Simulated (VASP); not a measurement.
Level of theory: PBE GGA, VASP's PBE PAW potentials (set 64) (plane waves; VASP).

The input files of a VASP run:

INCAR:
```
! general
SYSTEM  = InP(110) slab
PREC    = Normal
ENCUT   = 400   ! plane-wave cut-off (eV)
LREAL   = F
LASPH   = T   ! aspherical one-centre terms

! electronic loop
EDIFF   = 1E-6   ! SCF stop (eV)
NELM    = 100
NELMIN  = 4
ALGO    = Normal
LMAXMIX = 4   ! l cut-off of mixed one-centre charges

! smearing
ISMEAR  = 0
SIGMA   = 0.05   ! width (eV)

! functional
GGA     = PE   ! PBE

! output
LWAVE   = F
LCHARG  = F
LORBIT  = 11   ! lm-projected
LVHAR   = T

! other
LDIPOL  = T
IDIPOL  = 3
DIPOL   = 0.5 0.5 0.5
```

POSCAR:
```
InP(110) slab
1
    5.9581624584     0.0000000000     0.0000000000
    0.0000000000     4.2130572751     0.0000000000
    0.0000000000     0.0000000000    32.0775154578
In P
8 8
Direct
  0.9444486132   0.0000000000   0.7162573363
  0.5146680421   0.5000000000   0.6679041085
  0.0107139602   0.0000000000   0.5973466616
  0.5109716019   0.5000000000   0.5339869703
  0.0109716019   0.0000000000   0.4660130297
  0.5107139602   0.5000000000   0.4026533384
  0.0146680421   0.0000000000   0.3320958915
  0.4444486132   0.5000000000   0.2837426637
  0.2642248727   0.0000000000   0.6635341233
  0.7355093726   0.5000000000   0.7375339825
  0.2609281585   0.0000000000   0.5320016153
  0.7585353787   0.5000000000   0.5999487407
  0.2585353787   0.0000000000   0.4000512593
  0.7609281585   0.5000000000   0.4679983847
  0.2355093726   0.0000000000   0.2624660175
  0.7642248727   0.5000000000   0.3364658767
```

File KPOINTS:
```
Regular mesh
0
gamma
4 5 1
```

POTCAR, in this order: In_d P (PBE.64 set). Program: vasp_std. Read from the step before: WAVECAR.

Unless said otherwise, spin-orbit coupling is left out, though it shifts the bands of the heavy elements here.

Problem. Predict the energy per atom (σ→0), band gap (on the k-mesh).

Solution. 
The energy per atom (σ→0) comes out as -4.088 eV/atom and the band gap (on the k-mesh) comes out as 0.87 eV.

### OSZICAR
```
       N       E                     dE             d eps       ncg     rms          rms(c)
DAV:   1    -0.654015501311E+02   -0.65402E+02   -0.31163E-05  2244   0.336E-02    0.735E-03
DAV:   2    -0.654015487119E+02    0.14192E-05   -0.10059E-05  1624   0.310E-02    0.619E-03
DAV:   3    -0.654015485571E+02    0.15473E-06   -0.20320E-06  1104   0.719E-03    0.512E-03
DAV:   4    -0.654015484643E+02    0.92834E-07   -0.37335E-07   924   0.505E-03
   1 F= -.65401548E+02 E0= -.65401548E+02  d E =-.858942E-13
```

The cell is a thin slab with vacuum, built from InP (zinc blende): (110) face.
